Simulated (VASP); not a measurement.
Input:

```
Te
1.0
    2.26716    -3.84830     0.00000
    2.26716     3.84830     0.00000
    0.00000     0.00000     5.83747
Te
3
Direct
  0.00000   0.26630   0.66667
  0.73370   0.73370   0.00000
  0.26630   0.00000   0.33333
```

These are PBE GGA, VASP's PBE PAW potentials (set 64) (plane waves; VASP 6.6.1) values and carry that method's errors. Settings: 480 eV cut-off, 6×6×4 Γ-centred mesh, Gaussian smearing of 0.050 eV, potentials Te.

### Question
Estimate the energy per atom (σ→0), pressure, largest force.

### Answer

```
Property                        Value
---------------------  --------------
energy per atom (σ→0)  -3.132 eV/atom
pressure                     2.09 GPa
largest force              0.288 eV/Å
```

The compound is Te in the trig structure. This cell was strained or had an atom moved on purpose.
